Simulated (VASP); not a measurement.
Method: PBE GGA, VASP's PBE PAW potentials (set 64) (plane waves; VASP).

The input files of a VASP run:

**KPOINTS**
```
Automatic mesh
0
Gamma
1 1 1
0 0 0
```

INCAR:
```
SYSTEM = Ga35CN36
PREC = Normal
ENCUT = 400
EDIFF = 1E-5
NELM = 100
ALGO = Fast
LREAL = Auto
LASPH = .TRUE.
ISMEAR = 0
SIGMA = 0.05
GGA = PE
LMAXMIX = 4
LWAVE = .TRUE.
LCHARG = .FALSE.
NELMIN = 4
ISYM = 0
NELECT = 287.0
ISPIN = 2
NUPDOWN = 1
MAGMOM = 72*0.0139
LORBIT = 10
IBRION = 2
ISIF = 2
NSW = 60
EDIFFG = -0.03
```

POSCAR:
```
Ga35CN36
1.0
  4.8683178927  -8.4321738171   0.0000000000
  4.8683178927   8.4321738171   0.0000000000
  0.0000000000   0.0000000000  10.5562839806
Ga N C
35 36 1
direct
  0.2222220000   0.1111110000   0.2500000000
  0.1111110000   0.2222220000   0.0000000000
  0.2222220000   0.1111110000   0.7500000000
  0.1175180000   0.2245660000   0.5032000000
  0.2253840000   0.4496890000   0.2535480000
  0.1111110000   0.5555560000   0.0000000000
  0.2241110000   0.4523460000   0.7536580000
  0.1178080000   0.5571940000   0.5003930000
  0.2222220000   0.7777780000   0.2500000000
  0.1111110000   0.8888890000   0.0000000000
  0.2222220000   0.7777780000   0.7500000000
  0.1111110000   0.8888890000   0.5000000000
  0.5555560000   0.1111110000   0.2500000000
  0.4444440000   0.2222220000   0.0000000000
  0.5555560000   0.1111110000   0.7500000000
  0.4421790000   0.2200230000   0.4968720000
  0.5545870000   0.4384080000   0.2463480000
  0.4444440000   0.5555560000   0.0000000000
  0.5506660000   0.4390110000   0.7534650000
  0.5489310000   0.7764520000   0.2536410000
  0.4444440000   0.8888890000   0.0000000000
  0.5511310000   0.7777540000   0.7516880000
  0.4483590000   0.8872880000   0.4962310000
  0.8888890000   0.1111110000   0.2500000000
  0.7777780000   0.2222220000   0.0000000000
  0.8888890000   0.1111110000   0.7500000000
  0.7777780000   0.2222220000   0.5000000000
  0.8888890000   0.4444440000   0.2500000000
  0.7777780000   0.5555560000   0.0000000000
  0.8888890000   0.4444440000   0.7500000000
  0.7825300000   0.5571920000   0.5011580000
  0.8888890000   0.7777780000   0.2500000000
  0.7777780000   0.8888890000   0.0000000000
  0.8888890000   0.7777780000   0.7500000000
  0.7724160000   0.8847980000   0.5036150000
  0.2222220000   0.1111110000   0.4385000000
  0.1111110000   0.2222220000   0.1885000000
  0.2222220000   0.1111110000   0.9385000000
  0.1111110000   0.2222220000   0.6885000000
  0.2174900000   0.4446560000   0.4347650000
  0.1111110000   0.5555560000   0.1885000000
  0.2222220000   0.4444440000   0.9385000000
  0.1111110000   0.5555560000   0.6885000000
  0.2222220000   0.7777780000   0.4385000000
  0.1111110000   0.8888890000   0.1885000000
  0.2222220000   0.7777780000   0.9385000000
  0.1111110000   0.8888890000   0.6885000000
  0.5555560000   0.1111110000   0.4385000000
  0.4444440000   0.2222220000   0.1885000000
  0.5555560000   0.1111110000   0.9385000000
  0.4444440000   0.2222220000   0.6885000000
  0.5564100000   0.4405510000   0.4431410000
  0.4444440000   0.5555560000   0.1885000000
  0.5555560000   0.4444440000   0.9385000000
  0.4491910000   0.5598330000   0.6840960000
  0.5534980000   0.7775950000   0.4405040000
  0.4444440000   0.8888890000   0.1885000000
  0.5555560000   0.7777780000   0.9385000000
  0.4444440000   0.8888890000   0.6885000000
  0.8888890000   0.1111110000   0.4385000000
  0.7777780000   0.2222220000   0.1885000000
  0.8888890000   0.1111110000   0.9385000000
  0.7777780000   0.2222220000   0.6885000000
  0.8888890000   0.4444440000   0.4385000000
  0.7777780000   0.5555560000   0.1885000000
  0.8888890000   0.4444440000   0.9385000000
  0.7777780000   0.5555560000   0.6885000000
  0.8888890000   0.7777780000   0.4385000000
  0.7777780000   0.8888890000   0.1885000000
  0.8888890000   0.7777780000   0.9385000000
  0.7777780000   0.8888890000   0.6885000000
  0.4491410000   0.5550940000   0.4980370000
```

POTCAR, in this order: Ga N C (PBE.64 set). Program: vasp_gam.

What VASP printed:

File OSZICAR:
```
...
RMM:   3    -0.440775403537E+03   -0.61856E-03   -0.10659E-02   752   0.204E-01    0.116E-01
RMM:   4    -0.440775331540E+03    0.71997E-04   -0.23123E-03   737   0.918E-02    0.557E-02
RMM:   5    -0.440775344360E+03   -0.12820E-04   -0.44131E-04   774   0.430E-02    0.189E-02
RMM:   6    -0.440775354128E+03   -0.97677E-05   -0.12314E-04   684   0.197E-02    0.997E-03
RMM:   7    -0.440775355451E+03   -0.13227E-05   -0.14322E-05   449   0.779E-03
   5 F= -.44077536E+03 E0= -.44076091E+03  d E =-.134585E+01  mag=     1.0000
       N       E                     dE             d eps       ncg     rms          rms(c)
DAV:   1    -0.441129293342E+03   -0.35394E+00   -0.45639E+01   752   0.172E+01    0.166E+00
RMM:   2    -0.441207059732E+03   -0.77766E-01   -0.11576E+00   732   0.244E+00    0.845E-01
RMM:   3    -0.441212215294E+03   -0.51556E-02   -0.18518E-01   815   0.893E-01    0.576E-01
RMM:   4    -0.441206638479E+03    0.55768E-02   -0.37615E-02   730   0.417E-01    0.194E-01
RMM:   5    -0.441206334716E+03    0.30376E-03   -0.84702E-03   797   0.187E-01    0.112E-01
RMM:   6    -0.441206374431E+03   -0.39715E-04   -0.37292E-03   810   0.996E-02    0.699E-02
RMM:   7    -0.441206347909E+03    0.26522E-04   -0.50596E-04   746   0.484E-02    0.330E-02
RMM:   8    -0.441206371577E+03   -0.23668E-04   -0.25462E-04   773   0.284E-02    0.217E-02
RMM:   9    -0.441206368853E+03    0.27239E-05   -0.42519E-05   567   0.134E-02
   6 F= -.44120637E+03 E0= -.44119113E+03  d E =-.431013E+00  mag=     1.0000
       N       E                     dE             d eps       ncg     rms          rms(c)
DAV:   1    -0.441208281551E+03   -0.19100E-02   -0.25407E-01   880   0.129E+00    0.120E-01
RMM:   2    -0.441208703343E+03   -0.42179E-03   -0.66086E-03   729   0.186E-01    0.652E-02
RMM:   3    -0.441208727420E+03   -0.24077E-04   -0.10924E-03   814   0.678E-02    0.441E-02
RMM:   4    -0.441208693246E+03    0.34173E-04   -0.25970E-04   728   0.340E-02    0.154E-02
RMM:   5    -0.441208689358E+03    0.38880E-05   -0.49359E-05   574   0.147E-02
   7 F= -.44120869E+03 E0= -.44119343E+03  d E =-.433334E+00  mag=     1.0000
       N       E                     dE             d eps       ncg     rms          rms(c)
DAV:   1    -0.441254009635E+03   -0.45316E-01   -0.20269E+01   744   0.114E+01    0.861E-01
RMM:   2    -0.441285247279E+03   -0.31238E-01   -0.37567E-01   728   0.133E+00    0.359E-01
RMM:   3    -0.441288119548E+03   -0.28723E-02   -0.55953E-02   780   0.500E-01    0.266E-01
RMM:   4    -0.441286891988E+03    0.12276E-02   -0.92056E-03   732   0.216E-01    0.929E-02
RMM:   5    -0.441287019318E+03   -0.12733E-03   -0.24949E-03   817   0.103E-01    0.419E-02
RMM:   6    -0.441287047491E+03   -0.28173E-04   -0.42887E-04   788   0.438E-02    0.232E-02
RMM:   7    -0.441287054234E+03   -0.67423E-05   -0.87517E-05   669   0.200E-02
   8 F= -.44128705E+03 E0= -.44127231E+03  d E =-.783649E-01  mag=     1.0000
       N       E                     dE             d eps       ncg     rms          rms(c)
DAV:   1    -0.441288386335E+03   -0.13388E-02   -0.12940E+00   832   0.289E+00    0.216E-01
RMM:   2    -0.441290387605E+03   -0.20013E-02   -0.23990E-02   728   0.335E-01    0.908E-02
RMM:   3    -0.441290582271E+03   -0.19467E-03   -0.36555E-03   787   0.127E-01    0.662E-02
RMM:   4    -0.441290506372E+03    0.75899E-04   -0.58688E-04   734   0.547E-02    0.225E-02
RMM:   5    -0.441290514983E+03   -0.86108E-05   -0.15417E-04   787   0.260E-02    0.102E-02
RMM:   6    -0.441290516500E+03   -0.15178E-05   -0.24147E-05   472   0.111E-02
   9 F= -.44129052E+03 E0= -.44127589E+03  d E =-.818271E-01  mag=     1.0000
       N       E                     dE             d eps       ncg     rms          rms(c)
DAV:   1    -0.441303084182E+03   -0.12569E-01   -0.61549E+00   744   0.629E+00    0.482E-01
RMM:   2    -0.441313659924E+03   -0.10576E-01   -0.12742E-01   728   0.791E-01    0.224E-01
RMM:   3    -0.441314962314E+03   -0.13024E-02   -0.21623E-02   811   0.305E-01    0.158E-01
RMM:   4    -0.441314588553E+03    0.37376E-03   -0.34521E-03   736   0.130E-01    0.559E-02
RMM:   5    -0.441314611682E+03   -0.23129E-04   -0.83700E-04   819   0.608E-02    0.308E-02
RMM:   6    -0.441314614970E+03   -0.32880E-05   -0.30395E-04   770   0.323E-02    0.198E-02
RMM:   7    -0.441314613668E+03    0.13024E-05   -0.43766E-05   557   0.155E-02
  10 F= -.44131461E+03 E0= -.44130009E+03  d E =-.240972E-01  mag=     1.0000
       N       E                     dE             d eps       ncg     rms          rms(c)
DAV:   1    -0.441314778508E+03   -0.16354E-03   -0.12896E-01   880   0.909E-01    0.699E-02
RMM:   2    -0.441315000741E+03   -0.22223E-03   -0.26905E-03   728   0.115E-01    0.322E-02
RMM:   3    -0.441315033417E+03   -0.32676E-04   -0.48638E-04   820   0.451E-02    0.231E-02
RMM:   4    -0.441315026354E+03    0.70632E-05   -0.71864E-05   691   0.189E-02
  11 F= -.44131503E+03 E0= -.44130052E+03  d E =-.245099E-01  mag=     1.0000
       N       E                     dE             d eps       ncg     rms          rms(c)
DAV:   1    -0.441318499278E+03   -0.34659E-02   -0.18400E+00   756   0.347E+00    0.253E-01
RMM:   2    -0.441321308077E+03   -0.28088E-02   -0.34286E-02   728   0.411E-01    0.112E-01
RMM:   3    -0.441321648363E+03   -0.34029E-03   -0.56980E-03   792   0.159E-01    0.789E-02
RMM:   4    -0.441321562199E+03    0.86164E-04   -0.90921E-04   735   0.678E-02    0.270E-02
RMM:   5    -0.441321577076E+03   -0.14877E-04   -0.25643E-04   830   0.327E-02    0.128E-02
RMM:   6    -0.441321579225E+03   -0.21487E-05   -0.45991E-05   568   0.144E-02
  12 F= -.44132158E+03 E0= -.44130703E+03  d E =-.655287E-02  mag=     1.0000
       N       E                     dE             d eps       ncg     rms          rms(c)
DAV:   1    -0.441321626101E+03   -0.49025E-04   -0.28105E-02   872   0.430E-01    0.318E-02
RMM:   2    -0.441321671016E+03   -0.44915E-04   -0.53236E-04   728   0.513E-02    0.145E-02
RMM:   3    -0.441321677121E+03   -0.61052E-05   -0.93273E-05   658   0.204E-02    0.101E-02
RMM:   4    -0.441321676094E+03    0.10267E-05   -0.14139E-05   446   0.863E-03
  13 F= -.44132168E+03 E0= -.44130712E+03  d E =-.664974E-02  mag=     1.0000
       N       E                     dE             d eps       ncg     rms          rms(c)
DAV:   1    -0.441323526624E+03   -0.18495E-02   -0.49784E-01   756   0.181E+00    0.132E-01
RMM:   2    -0.441324228335E+03   -0.70171E-03   -0.88360E-03   728   0.213E-01    0.624E-02
RMM:   3    -0.441324317039E+03   -0.88704E-04   -0.15337E-03   803   0.812E-02    0.440E-02
RMM:   4    -0.441324285719E+03    0.31320E-04   -0.23788E-04   732   0.348E-02    0.151E-02
RMM:   5    -0.441324288094E+03   -0.23749E-05   -0.56282E-05   629   0.162E-02
  14 F= -.44132429E+03 E0= -.44130970E+03  d E =-.261200E-02  mag=     1.0000
       N       E                     dE             d eps       ncg     rms          rms(c)
DAV:   1    -0.441324357622E+03   -0.71903E-04   -0.31941E-02   832   0.459E-01    0.347E-02
RMM:   2    -0.441324408747E+03   -0.51125E-04   -0.61307E-04   728   0.566E-02    0.172E-02
RMM:   3    -0.441324415656E+03   -0.69090E-05   -0.10864E-04   677   0.217E-02    0.123E-02
RMM:   4    -0.441324413981E+03    0.16750E-05   -0.17837E-05   441   0.957E-03
  15 F= -.44132441E+03 E0= -.44130982E+03  d E =-.273789E-02  mag=     1.0000
       N       E                     dE             d eps       ncg     rms          rms(c)
DAV:   1    -0.441324953790E+03   -0.53813E-03   -0.37118E-01   728   0.156E+00    0.111E-01
RMM:   2    -0.441325501534E+03   -0.54774E-03   -0.66542E-03   729   0.181E-01    0.502E-02
RMM:   3    -0.441325571631E+03   -0.70097E-04   -0.11242E-03   804   0.687E-02    0.364E-02
RMM:   4    -0.441325547737E+03    0.23894E-04   -0.16113E-04   730   0.289E-02    0.126E-02
RMM:   5    -0.441325548792E+03   -0.10551E-05   -0.37079E-05   529   0.136E-02
  16 F= -.44132555E+03 E0= -.44131100E+03  d E =-.113481E-02  mag=     1.0000
```

OUTCAR:
```
------------------------ aborting loop because EDIFF is reached ----------------------------------------
  FORCE on cell =-STRESS in cart. coord.  units (eV):
  Direction    XX          YY          ZZ          XY          YZ          ZX
  --------------------------------------------------------------------------------------
  Total      -45.5899129    -45.1759326    -53.4333219     -0.0247743      0.0032863     -0.0183891
  in kB      -84.2790837    -83.5137853    -98.7786798     -0.0457986      0.0060753     -0.0339947
  external PRESSURE =     -88.8571829 kB  Pullay stress =       0.0000000 kB
  volume of cell :      866.68
      direct lattice vectors                 reciprocal lattice vectors
     4.868317893 -8.432173817  0.000000000     0.102704879 -0.059296690  0.000000000
     4.868317893  8.432173817  0.000000000     0.102704879  0.059296690  0.000000000
     0.000000000  0.000000000 10.556283981     0.000000000  0.000000000  0.094730305
  FREE ENERGIE OF THE ION-ELECTRON SYSTEM (eV)
  ---------------------------------------------------
  free  energy   TOTEN  =      -441.3255487916 eV

  energy  without entropy=     -441.2964414866  energy(sigma->0) =     -441.31099514

 total charge

# of ion       s       p       d       tot
------------------------------------------
    1        0.982   1.331   0.352   2.665
    2        0.978   1.297   0.337   2.612
    3        0.982   1.332   0.351   2.665
    4        0.975   1.250   0.319   2.544
    5        0.980   1.283   0.328   2.591
    6        0.978   1.298   0.337   2.613
    7        0.979   1.280   0.330   2.589
    8        0.975   1.251   0.319   2.545
    9        0.983   1.332   0.352   2.667
   10        0.982   1.335   0.352   2.668
   11        0.982   1.332   0.352   2.666
   12        0.981   1.337   0.351   2.668
   13        0.980   1.320   0.347   2.647
   14        0.978   1.297   0.337   2.612
   15        0.980   1.324   0.348   2.653
   16        0.975   1.251   0.319   2.545
   17        0.980   1.285   0.328   2.593
   18        0.989   1.357   0.362   2.707
   19        0.979   1.280   0.330   2.589
   20        0.980   1.284   0.328   2.592
   21        0.978   1.299   0.337   2.614
   22        0.979   1.280   0.330   2.589
   23        0.975   1.251   0.319   2.546
   24        0.980   1.320   0.347   2.647
   25        0.982   1.329   0.350   2.661
   26        0.981   1.325   0.348   2.653
   27        0.982   1.321   0.347   2.649
   28        0.980   1.320   0.347   2.646
   29        0.978   1.298   0.337   2.612
   30        0.980   1.324   0.348   2.653
   31        0.975   1.250   0.319   2.544
   32        0.982   1.331   0.352   2.665
   33        0.978   1.298   0.337   2.613
   34        0.982   1.331   0.351   2.664
   35        0.975   1.250   0.319   2.544
   36        1.232   2.449   0.000   3.681
   37        1.232   2.425   0.000   3.656
   38        1.231   2.437   0.000   3.668
   39        1.231   2.445   0.000   3.677
   40        1.226   2.391   0.000   3.617
   41        1.232   2.424   0.000   3.656
   42        1.231   2.425   0.000   3.656
   43        1.231   2.445   0.000   3.677
   44        1.232   2.449   0.000   3.681
   45        1.230   2.442   0.000   3.672
   46        1.231   2.437   0.000   3.668
   47        1.230   2.442   0.000   3.671
   48        1.233   2.409   0.000   3.642
   49        1.232   2.425   0.000   3.656
   50        1.231   2.433   0.000   3.664
   51        1.231   2.445   0.000   3.677
   52        1.226   2.391   0.000   3.617
   53        1.230   2.464   0.000   3.693
   54        1.231   2.425   0.000   3.656
   55        1.225   2.416   0.000   3.641
   56        1.226   2.391   0.000   3.617
   57        1.232   2.425   0.000   3.656
   58        1.231   2.425   0.000   3.656
   59        1.231   2.446   0.000   3.677
   60        1.233   2.409   0.000   3.642
   61        1.231   2.441   0.000   3.672
   62        1.231   2.433   0.000   3.664
   63        1.230   2.443   0.000   3.673
   64        1.233   2.408   0.000   3.641
   65        1.232   2.425   0.000   3.656
   66        1.231   2.433   0.000   3.664
   67        1.231   2.445   0.000   3.677
   68        1.232   2.449   0.000   3.681
   69        1.232   2.425   0.000   3.656
   70        1.231   2.437   0.000   3.668
   71        1.231   2.445   0.000   3.677
   72        0.781   1.395   0.000   2.176
--------------------------------------------------
tot         79.368 134.476  11.867 225.711

 magnetization (x)

# of ion       s       p       d       tot
------------------------------------------
    1       -0.001   0.001   0.004   0.004
    2       -0.002  -0.000   0.005   0.003
    3       -0.001  -0.001   0.004   0.002
    4       -0.001  -0.001   0.002   0.000
    5       -0.001  -0.000   0.003   0.002
    6       -0.002  -0.000   0.005   0.003
    7       -0.001  -0.001   0.003   0.001
    8       -0.001  -0.001   0.002   0.000
    9       -0.001   0.001   0.004   0.004
...
```
(Selected blocks of OUTCAR.)

File CONTCAR:
```
Ga35CN36
   1.00000000000000
     4.8683178927000004   -8.4321738171000007    0.0000000000000000
     4.8683178927000004    8.4321738171000007    0.0000000000000000
     0.0000000000000000    0.0000000000000000   10.5562839805999999
  Ga              N               C
    35    36     1
Direct
     0.2222925420502437    0.1113167837696420    0.2496099556660134
     0.1126718918642666    0.2251426176351524    0.0003560685267395
     0.2220312735453266    0.1108097010591024    0.7520288522958460
     0.1181537698777468    0.2247920864446479    0.5017086050464317
     0.2306064838648812    0.4486293748293972    0.2553650574275523
     0.1128210250038363    0.5544214721299433    0.0003312382504380
     0.2243475702582822    0.4455585656451908    0.7404512876524297
     0.1183456492553706    0.5599707537831172    0.5017114925490844
     0.2223668459480901    0.7776944780335222    0.2496077564113930
     0.1111430040543650    0.8889140121793588    0.0010118988376919
     0.2221426253697711    0.7782693533766801    0.7519460513194545
     0.1113177048664753    0.8888685446622555    0.5012189558008610
     0.5558394344366032    0.1110864375373245    0.2508894137558421
     0.4456490182105226    0.2248499095610409    0.0004285030059239
     0.5559368323490909    0.1112134959800437    0.7509846652445433
     0.4402405717204917    0.2247783158971316    0.5017759244160838
     0.5512208796030683    0.4484769910653432    0.2555864571361953
     0.4446009550071561    0.5554616568574513    0.9964320865483898
     0.5549054013987347    0.4452611465712770    0.7404309509998216
     0.5511389431368461    0.7689794887623311    0.2555218389111064
     0.4456235046691141    0.8872163076014887    0.0004331291819534
     0.5548867522004141    0.7761966143982240    0.7405137637504421
     0.4403638511421720    0.8819363147062825    0.5017929924117407
     0.8886207590054448    0.1110834134343696    0.2508654395567710
     0.7778332479405659    0.2222327249398395    0.0009438195159342
     0.8889411271054901    0.1113861537442329    0.7509935510987574
     0.7779162656879444    0.2220866759907656    0.5014987823788152
     0.8886872059895249    0.4439686331108741    0.2508044861352430
     0.7749068842572810    0.5541352737286804    0.0004042808620314
     0.8891004189226821    0.4443320194976377    0.7509405777806679
     0.7753728839505373    0.5597542953468663    0.5017636773646305
     0.8885131393334835    0.7774384133047899    0.2496242894678261
     0.7749156370470941    0.8873316328263294    0.0004379113977265
     0.8893753019090223    0.7780647085294439    0.7521942320983296
     0.7755057824972226    0.8819765564382820    0.5017239547581708
     0.2217252332249729    0.1099125087435674    0.4375278201010799
     0.1129176428488674    0.2261275341049435    0.1912961922644864
     0.2225465875193348    0.1118296514212789    0.9401736048151220
     0.1111947238311669    0.2216571680390733    0.6882228243223982
     0.2662090069851563    0.4662671686531297    0.4512352735339904
     0.1129848315235005    0.5535470363877144    0.1912370218941170
     0.2245511538577221    0.4457188848409482    0.9305668821382806
     0.1113140813839723    0.5565844222465066    0.6881643601967210
     0.2218895037972392    0.7783908307718491    0.4375010089223808
     0.1110334663955130    0.8888118459814535    0.1886312836500293
     0.2226151492535423    0.7775514019810663    0.9400960575154914
     0.1111330654845357    0.8890352142050235    0.6895981365914131
     0.5545204615198184    0.1104123508881774    0.4396653105074680
     0.4464927128211664    0.2260369632055114    0.1914168457761875
     0.5547971135983518    0.1106106884115928    0.9397178245364649
     0.4437780544289522    0.2212940557193633    0.6881732666156513
     0.5339601323481850    0.4661494010475008    0.4512588361636494
     0.4443803710633820    0.5552937170385949    0.1826673010540764
     0.5545078710808689    0.4453234853767437    0.9305845589785141
     0.4447508164901513    0.5556081300853680    0.6493640377313414
     0.5339245247284519    0.7340473031456330    0.4512316764786953
     0.4464594218560846    0.8867881169421141    0.1912892701388240
     0.5544607286639112    0.7755890099779070    0.9306921844696104
     0.4438061527796648    0.8890349329111678    0.6882182521143791
     0.8895917741951077    0.1104766039088480    0.4396089560846688
     0.7777154803730072    0.2220114296804536    0.1888516147604425
     0.8893022723142433    0.1107408612153497    0.9397121771625535
     0.7779732148722018    0.2223158332378921    0.6895884075425237
     0.8897519575661436    0.4454972725611849    0.4395943300981998
     0.7736232730678395    0.5532391423734481    0.1913630410494724
     0.8893832325483210    0.4452257007836675    0.9397208397185036
     0.7788534012113666    0.5563437838044056    0.6882654342896449
     0.8901888636759762    0.7782085115283728    0.4375451015121825
     0.7736018881699234    0.8867234353918206    0.1913313360737840
     0.8881659531462616    0.7773762182036769    0.9403429036977895
     0.7787766572972740    0.8890967997109043    0.6882512854151170
     0.4445780405986407    0.5554936620956968    0.5013227945237851
```

At this cut-off the stress carries a Pulay error, which pulls relaxed volumes low. The cell is charged, with a uniform compensating background, so its total energy and pressure hold a spurious part that needs correcting. The supercell is sampled at Γ alone, which is coarse: total energies, pressure and levels can be off, energies of defects by several tenths of an eV.

The cell is a supercell with a defect, built from GaN (wurtzite): C_Ga, charge +2. The unpaired spin is spread over the nitrogen atoms, with almost none on carbon: the second missing electron leaves a delocalised hole in the valence band, so this is C_Ga at +1 plus a free hole and not a localised +2 state of the defect.
